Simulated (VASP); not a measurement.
VASP input:

**KPOINTS**
```
Automatic mesh
0
Gamma
9 9 7
0 0 0
```

INCAR:
```
SYSTEM = HfB2
PREC = Accurate
ENCUT = 520
EDIFF = 1E-6
NELM = 100
ALGO = Normal
LREAL = .FALSE.
LASPH = .TRUE.
ISMEAR = 1
SIGMA = 0.1
GGA = PE
LMAXMIX = 6
LWAVE = .FALSE.
LCHARG = .FALSE.
ISIF = 2
IBRION = 2
NSW = 40
EDIFFG = 0.01
```

### POSCAR
```
HfB2
1
    1.5700000000    -2.7193200000     0.0000000000
    1.5700000000     2.7193200000     0.0000000000
    0.0000000000     0.0000000000     3.4800000000
Hf B
1 2
Direct
  0.0290230857   0.0474100353   0.0000000000
  0.3333330000   0.6666670000   0.5000000000
  0.6666670000   0.3333330000   0.5000000000
```

POTCAR, in this order: Hf_pv B (PBE.64 set). Program: vasp_std.

The run wrote:

### standard output
```
 POSCAR found type information on POSCAR HfB
 POSCAR found :  2 types and       3 ions
 Reading from existing POTCAR
 Reading from existing POTCAR
 LDA part: xc-table for (Slater+PW92), standard interpolation
 POSCAR, INCAR and KPOINTS ok, starting setup
 WAVECAR not read
 entering main loop
       N       E                     dE             d eps       ncg     rms          rms(c)
DAV:   1     0.277073711803E+02    0.27707E+02   -0.84129E+03  3936   0.127E+03
DAV:   2    -0.269660492145E+02   -0.54673E+02   -0.51376E+02  4776   0.241E+02
DAV:   3    -0.286524263316E+02   -0.16864E+01   -0.16643E+01  5184   0.322E+01
DAV:   4    -0.286661062743E+02   -0.13680E-01   -0.13665E-01  4784   0.311E+00
DAV:   5    -0.286662456935E+02   -0.13942E-03   -0.13939E-03  5164   0.258E-01    0.531E+01
DAV:   6    -0.263765397042E+02    0.22897E+01   -0.53520E+00  4864   0.152E+01    0.387E+01
DAV:   7    -0.263381607640E+02    0.38379E-01   -0.16047E+00  5060   0.872E+00    0.120E+01
DAV:   8    -0.262776592317E+02    0.60502E-01   -0.42366E-01  4820   0.460E+00    0.183E+00
DAV:   9    -0.262736684675E+02    0.39908E-02   -0.29149E-02  4660   0.135E+00    0.280E-01
DAV:  10    -0.262736408563E+02    0.27611E-04   -0.74784E-04  4884   0.240E-01    0.357E-01
DAV:  11    -0.262736344179E+02    0.64384E-05   -0.13264E-04  4860   0.890E-02    0.158E-01
DAV:  12    -0.262736306002E+02    0.38177E-05   -0.97392E-06  4816   0.278E-02    0.163E-02
DAV:  13    -0.262736307465E+02   -0.14633E-06   -0.42056E-07  2820   0.645E-03
   1 F= -.26273631E+02 E0= -.26273731E+02  d E =-.262736E+02
 curvature:   0.00 expect dE= 0.000E+00 dE for cont linesearch  0.000E+00
 trial: gam= 0.00000 g(F)=  0.226E+00 g(S)=  0.000E+00 ort = 0.000E+00 (trialstep = 0.100E+01)
 search vector abs. value=  0.226E+00
 bond charge predicted
       N       E                     dE             d eps       ncg     rms          rms(c)
DAV:   1    -0.262825231544E+02   -0.88926E-02   -0.26055E+01  3936   0.497E+01    0.400E+00
DAV:   2    -0.263887190274E+02   -0.10620E+00   -0.11834E+00  4928   0.102E+01    0.163E+00
DAV:   3    -0.263879245713E+02    0.79446E-03   -0.72894E-03  4716   0.882E-01    0.723E-01
DAV:   4    -0.263877346919E+02    0.18988E-03   -0.79605E-04  5024   0.235E-01    0.102E-01
DAV:   5    -0.263877293710E+02    0.53208E-05   -0.67854E-05  4800   0.719E-02    0.323E-02
DAV:   6    -0.263877280242E+02    0.13468E-05   -0.69471E-06  5028   0.248E-02    0.493E-03
DAV:   7    -0.263877279029E+02    0.12133E-06   -0.52059E-07  2764   0.622E-03
   2 F= -.26387728E+02 E0= -.26387729E+02  d E =-.114097E+00
 trial-energy change:   -0.114097  1 .order   -0.114480   -0.225597   -0.003362
 step:   1.0153(harm=  1.0151)  dis= 0.04256  next Energy=   -26.387754 (dE=-0.114E+00)
 bond charge predicted
       N       E                     dE             d eps       ncg     rms          rms(c)
DAV:   1    -0.263877314690E+02   -0.34448E-05   -0.60978E-03  4048   0.763E-01    0.564E-02
DAV:   2    -0.263877539603E+02   -0.22491E-04   -0.25242E-04  4868   0.151E-01    0.245E-02
DAV:   3    -0.263877537785E+02    0.18174E-06   -0.16450E-06  4032   0.132E-02
   3 F= -.26387754E+02 E0= -.26387754E+02  d E =-.114123E+00
 curvature:  -0.51 expect dE=-0.506E-03 dE for cont linesearch -0.414E-08
 trial: gam= 0.00423 g(F)=  0.997E-03 g(S)=  0.000E+00 ort = 0.429E-04 (trialstep = 0.100E+01)
 search vector abs. value=  0.100E-02
 reached required accuracy - stopping structural energy minimisation
```

**OUTCAR**
```
------------------------ aborting loop because EDIFF is reached ----------------------------------------
  FORCE on cell =-STRESS in cart. coord.  units (eV):
  Direction    XX          YY          ZZ          XY          YZ          ZX
  --------------------------------------------------------------------------------------
  Total        0.2257865      0.2394199      0.1134633     -0.0059675      0.0000000      0.0000000
  in kB       12.1741678     12.9092671      6.1178238     -0.3217609      0.0000000      0.0000000
  external PRESSURE =      10.4004196 kB  Pullay stress =       0.0000000 kB
  volume of cell :       29.71
      direct lattice vectors                 reciprocal lattice vectors
     1.570000000 -2.719320000  0.000000000     0.318471338 -0.183869497  0.000000000
     1.570000000  2.719320000  0.000000000     0.318471338  0.183869497  0.000000000
     0.000000000  0.000000000  3.480000000     0.000000000  0.000000000  0.287356322
 POSITION                                       TOTAL-FORCE (eV/Angst)
 -----------------------------------------------------------------------------------
      0.04027      0.01678      0.00000        -0.005779     -0.002482      0.000000
      1.61256      0.92573      1.74000        -0.069398     -0.070043      0.000000
      1.60717     -0.89251      1.74000         0.075177      0.072525      0.000000
 -----------------------------------------------------------------------------------
    total drift:                               -0.000106     -0.000013     -0.000000
  FREE ENERGIE OF THE ION-ELECTRON SYSTEM (eV)
  ---------------------------------------------------
  free  energy   TOTEN  =       -26.3877537785 eV

  energy  without entropy=      -26.3877550964  energy(sigma->0) =      -26.38775422

 reached required accuracy - stopping structural energy minimisation
```
(Selected blocks of OUTCAR.)

Q: Read input and log: which fault does this run have?
A) EDIFFG is positive, so the stop tests the energy change and not the forces
B) NSW = 0, so the ions never move
C) fractional coordinates stand under the word Cartesian
D) LSORBIT needs the non-collinear program vasp_ncl

A: A, EDIFFG is positive, so the stop tests the energy change and not the forces. The run ends without an error. Against the sound run, the energy per atom (σ→0) stays essentially unchanged; the pressure stays essentially unchanged; the largest force increases by 0.100 eV/Å.

To mend it, set EDIFFG = -0.01.

The mended run (PBE GGA, plane waves, VASP's PBE PAW potentials (set 64)) converges, and its OSZICAR ends with
```
   5 F= -.26388140E+02 E0= -.26388144E+02  d E =-.385902E-03
```

The compound is HfB2 in the AlB2 type structure. In the starting cell atoms are displaced from their ideal sites.
